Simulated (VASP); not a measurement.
Here is the system:

```
CELL_PARAMETERS angstrom
      0.00000     3.35064     3.35064
      3.35064     0.00000     3.35064
      3.35064     3.35064     0.00000
ATOMIC_POSITIONS crystal
  K  0.00000 0.00000 0.00000
  Br 0.50000 0.50000 0.50000
```

All values below come from PBE GGA, VASP's PBE PAW potentials (set 64) (plane waves; VASP). Settings: 480 eV cut-off, 8×8×8 Γ-centred mesh, Gaussian smearing of 0.050 eV, potentials K_sv Br.

Each row applies one change to this cell, which was relaxed at other settings and keeps the small stress of the first row; at a fixed cut-off the stress holds a Pulay part, so it need not integrate to ΔE exactly. Stress is in GPa, positive when the cell is compressed; gaps are those on the k-mesh, and 0.00 means metallic.

```csv
change,ΔE (meV/atom),σxx,σyy,σzz,"largest shear component, with its sign (GPa)",gap (eV)
none,0.0,0.05,0.05,0.05,0.00,4.31
shear strain γ_xy = +0.5 %,0.0,0.05,0.05,0.05,-0.03,4.31
shear strain γ_xy = -0.5 %,0.0,0.05,0.05,0.05,0.03,4.31
shear strain γ_xy = +1.0 %,0.1,0.05,0.05,0.05,-0.05,4.30
shear strain γ_xy = -1.0 %,0.1,0.05,0.05,0.05,0.05,4.30
shear strain γ_xy = +1.5 %,0.1,0.05,0.05,0.05,-0.08,4.30
shear strain γ_xy = -1.5 %,0.1,0.05,0.05,0.05,0.08,4.30
shear strain γ_xy = +2.0 %,0.2,0.05,0.05,0.05,-0.10,4.29
shear strain γ_xy = -2.0 %,0.2,0.05,0.05,0.05,0.10,4.29
shear strain γ_xy = +2.5 %,0.4,0.05,0.05,0.04,-0.13,4.29
shear strain γ_xy = -2.5 %,0.4,0.05,0.05,0.04,0.13,4.29
shear strain γ_xy = +3.0 %,0.6,0.05,0.05,0.04,-0.16,4.28
shear strain γ_xy = -3.0 %,0.6,0.05,0.05,0.04,0.16,4.28
```

Failed runs are left out, and for metals the shear rows, which the mesh's noise covers.

The compound is KBr in the rock salt structure.
